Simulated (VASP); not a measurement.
A convergence study with VASP on Pd (fcc): one setting is varied, all else stays as given below, so the limit is that of these other settings. The cell's lengths are 1 % over those of the tabulated start, so it is off equilibrium.

```
CELL_PARAMETERS angstrom
      0.00000     1.96445     1.96445
      1.96445     0.00000     1.96445
      1.96445     1.96445     0.00000
ATOMIC_POSITIONS crystal
  Pd 0.00000 0.00000 0.00000
```

Computed with LDA (Ceperley-Alder, Perdew-Zunger), VASP's LDA PAW potentials (set 64) (plane waves; VASP). The tightest run used: 1000 eV cut-off, 18×18×18 Γ-centred mesh, first-order Methfessel-Paxton smearing of 0.10 eV, potentials Pd.

```csv
setting,E (eV/atom),pressure (GPa),plane waves
ENCUT = 150,-5.1568,-372.75,70
ENCUT = 200,-6.3093,-72.59,113
ENCUT = 250,-6.4549,-16.71,144
ENCUT = 300,-6.4621,-13.11,190
ENCUT = 350,-6.4559,-13.91,238
```

Question: These are the cheaper rows. Estimate the results at ENCUT = 1000, and how far the last row shown lies from them.

Answer: 
| quantity | tightest run | last row shown is off by |
|---|---|---|
| E (eV/atom) | -6.4538 | -0.0021 |
| pressure (GPa) | -12.90 | -1.01 |

The compound is Pd in the fcc structure. The cell was not relaxed at this level.
